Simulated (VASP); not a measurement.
Given:

```xyz
5
Lattice="4.0251 0.0000 0.0000 0.0000 4.0251 0.0000 0.0000 0.0000 4.0251" Properties=species:S:1:pos:R:3 pbc="T T T"
K      0.0000     0.0000     0.0000
Nb     2.0126     2.0126     2.0126
O      0.0000     2.0126     2.0126
O      2.0126     0.0000     2.0126
O      2.0126     2.0126     0.0000
```

Method: modified Becke-Johnson potential (mBJ), VASP's PBE PAW potentials (set 64) (plane waves; VASP). Run with 500 eV cut-off, 4×4×4 Γ-centred mesh, Gaussian smearing of 0.050 eV, potentials K_sv Nb_sv O.

mBJ is a potential without an energy functional, so only the levels count.

### Question
Give the energies of bands 12 to 23 at the high-symmetry points, in eV from the valence-band maximum.

### Answer

| band | Γ | X | M | R |
|---|---|---|---|---|
| 12 | -2.16 | -5.12 | -5.46 | -5.45 |
| 13 | -2.16 | -2.21 | -4.74 | -5.45 |
| 14 | -2.16 | -2.21 | -3.85 | -4.22 |
| 15 | -0.95 | -2.04 | -2.38 | -3.48 |
| 16 | -0.95 | -2.04 | -2.38 | -3.48 |
| 17 | -0.95 | -1.72 | -1.64 | -3.48 |
| 18 | -0.73 | -1.23 | -1.24 | 0.00 |
| 19 | -0.73 | -0.89 | -1.24 | 0.00 |
| 20 | -0.73 | -0.89 | -0.03 | 0.00 |
| 21 | 2.24 | 2.31 | 4.49 | 5.60 |
| 22 | 2.24 | 4.47 | 4.49 | 5.60 |
| 23 | 2.24 | 4.47 | 5.53 | 5.60 |

The gap is indirect, 2.24 eV, from the valence maximum at R to the conduction minimum at Γ.

The structure comes from a computed database's KNbO3 entry (Pm-3m); how it stands against other phases isn't given here. It was relaxed first. The cell's shape comes from a PBE relaxation.
